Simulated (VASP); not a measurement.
Level of theory: MS2 meta-GGA, VASP's PBE PAW potentials (set 64) (plane waves; VASP).

The input files of a VASP run:

INCAR:
```
ALGO = Normal
EDIFF = 1E-6
EDIFFG = -0.01
ENCUT = 520
IBRION = 2
ISIF = 3
ISMEAR = 1
LASPH = T
LCHARG = F
LMAXMIX = 6
LMIXTAU = T
LREAL = F
LWAVE = F
METAGGA = MS2
NELM = 100
NSW = 60
PREC = Accurate
SIGMA = 0.1
SYSTEM = HgTe
```

File KPOINTS:
```
Regular mesh
0
G
9 9 9
0 0 0
```

File POSCAR:
```
HgTe
1
    0.0000000000     3.2513664156     3.2513664156
    3.2513664156    -0.0000000000     3.2513664156
    3.2513664156     3.2513664156    -0.0000000000
Hg Te
1 1
Direct
  0.0000000000   0.0000000000   0.0000000000
  0.2500000000   0.2500000000   0.2500000000
```

POTCAR, in this order: Hg Te (PBE.64 set). Program: vasp_std.

Output

**OSZICAR**
```
       N       E                     dE             d eps       ncg     rms          rms(c)
DAV:   1     0.116284901249E+03    0.11628E+03   -0.78314E+03   910   0.116E+03
DAV:   2     0.894616791885E+01   -0.10734E+03   -0.10095E+03   960   0.258E+02
DAV:   3     0.437569494223E+01   -0.45705E+01   -0.45485E+01  1115   0.584E+01
DAV:   4     0.433880528740E+01   -0.36890E-01   -0.36884E-01  1225   0.502E+00
DAV:   5     0.433862384467E+01   -0.18144E-03   -0.18144E-03  1090   0.270E-01    0.179E+01
DAV:   6     0.203593166360E+02    0.16021E+02   -0.22862E+01   910   0.729E+01    0.674E+00
DAV:   7     0.196983317543E+02   -0.66098E+00   -0.83496E-01   920   0.955E+00    0.512E+00
DAV:   8     0.197878260317E+02    0.89494E-01   -0.33282E+00   910   0.246E+01    0.496E+00
DAV:   9     0.198852966655E+02    0.97471E-01   -0.13298E+00   910   0.169E+01    0.124E+00
DAV:  10     0.200073958556E+02    0.12210E+00   -0.76743E-02   910   0.364E+00    0.137E+00
DAV:  11     0.198870005020E+02   -0.12040E+00   -0.54874E-02   920   0.318E+00    0.528E-01
DAV:  12     0.198856408296E+02   -0.13597E-02   -0.20340E-03  1055   0.554E-01    0.332E-01
DAV:  13     0.198850142844E+02   -0.62655E-03   -0.83542E-04   920   0.368E-01    0.169E-01
DAV:  14     0.198851754048E+02    0.16112E-03   -0.57851E-04   910   0.339E-01    0.779E-02
DAV:  15     0.198847706215E+02   -0.40478E-03   -0.35433E-04   910   0.270E-01    0.186E-02
DAV:  16     0.198847644992E+02   -0.61223E-05   -0.34349E-05   970   0.691E-02    0.789E-03
DAV:  17     0.198847389898E+02   -0.25509E-04   -0.41346E-06   920   0.274E-02    0.124E-02
DAV:  18     0.198847350810E+02   -0.39088E-05   -0.32611E-06   930   0.269E-02    0.187E-03
DAV:  19     0.198847335067E+02   -0.15743E-05   -0.80705E-07   558   0.100E-02    0.111E-03
DAV:  20     0.198847340400E+02    0.53337E-06   -0.13899E-07   460   0.426E-03
   1 F= 0.19884734E+02 E0= 0.19884651E+02  d E =0.198847E+02
```

OUTCAR:
```
------------------------ aborting loop because EDIFF is reached ----------------------------------------
  FORCE on cell =-STRESS in cart. coord.  units (eV):
  Direction    XX          YY          ZZ          XY          YZ          ZX
  --------------------------------------------------------------------------------------
  Total       -0.0086393     -0.0086393     -0.0086393      0.0000000      0.0000000      0.0000000
  in kB       -0.2013534     -0.2013534     -0.2013534      0.0000000      0.0000000      0.0000000
  external PRESSURE =      -0.2013534 kB  Pullay stress =       0.0000000 kB
  volume of cell :       68.74
      direct lattice vectors                 reciprocal lattice vectors
     0.000000000  3.251366416  3.251366416    -0.153781499  0.153781499  0.153781499
     3.251366416  0.000000000  3.251366416     0.153781499 -0.153781499  0.153781499
     3.251366416  3.251366416  0.000000000     0.153781499  0.153781499 -0.153781499
 POSITION                                       TOTAL-FORCE (eV/Angst)
 -----------------------------------------------------------------------------------
      0.00000      0.00000      0.00000         0.000000      0.000000      0.000000
      1.62568      1.62568      1.62568        -0.000000     -0.000000     -0.000000
 -----------------------------------------------------------------------------------
    total drift:                                0.000002      0.000002      0.000002
  FREE ENERGIE OF THE ION-ELECTRON SYSTEM (eV)
  ---------------------------------------------------
  free  energy   TOTEN  =        19.8847340400 eV

  energy  without entropy=       19.8844848682  energy(sigma->0) =       19.88465098

 reached required accuracy - stopping structural energy minimisation
```
(Selected blocks of OUTCAR.)

File OUTCAR:
```
 val. band max:        2.6489098563   @ k =   0.1111   0.0000   0.0000

 cond. band min:       2.7881899689   @ k =   0.0000   0.0000   0.0000


 Fermi energy:         2.7799052859

 k-point     1 :       0.0000    0.0000    0.0000
  band No.  band energies     occupation
      1      -9.0858      2.00000
      2      -4.5206      2.00000
      3      -4.5206      2.00000
      4      -4.5206      2.00000
      5      -4.0033      2.00000
      6      -4.0033      2.00000
      7       2.1427      2.00000
      8       2.7882      0.86031
      9       2.7882      0.86031
     10       2.7882      0.86027
     11       7.0152      0.00000
     12       7.0152      0.00000
     13       7.0152      0.00000

 k-point     2 :       0.1111    0.0000    0.0000
  band No.  band energies     occupation
      1      -9.0249      2.00000
      2      -4.5038      2.00000
      3      -4.5038      2.00000
      4      -4.4981      2.00000
      5      -4.0050      2.00000
      6      -4.0050      2.00000
      7       1.1501      2.00000
      8       2.6489      2.06893
      9       2.6489      2.06893
     10       3.4246     -0.00000
     11       6.9214      0.00000
     12       7.2028      0.00000
     13       7.2028      0.00000

 k-point     3 :       0.2222    0.0000    0.0000
  band No.  band energies     occupation
      1      -8.8645      2.00000
      2      -4.4637      2.00000
      3      -4.4637      2.00000
      4      -4.4039      2.00000
      5      -4.0054      2.00000
      6      -4.0054      2.00000
      7      -0.2054      2.00000
      8       2.3356      2.00000
      9       2.3356      2.00000
     10       3.7098     -0.00000
     11       7.4320      0.00000
     12       7.5695      0.00000
     13       7.5695      0.00000

 k-point     4 :       0.3333    0.0000    0.0000
  band No.  band energies     occupation
      1      -8.6708      2.00000
      2      -4.4241      2.00000
      3      -4.4241      2.00000
...
```

Unless said otherwise, spin-orbit coupling is left out, though it shifts the bands of the heavy elements here.

The compound is HgTe in the zinc blende structure. It was relaxed first. The start is the result of an earlier pass. The band edges printed in OUTCAR don't enclose a real gap: they are levels at neighbouring points of the 9×9×9 mesh, and the threefold level at Γ is partly filled, so the gap is zero at this level.
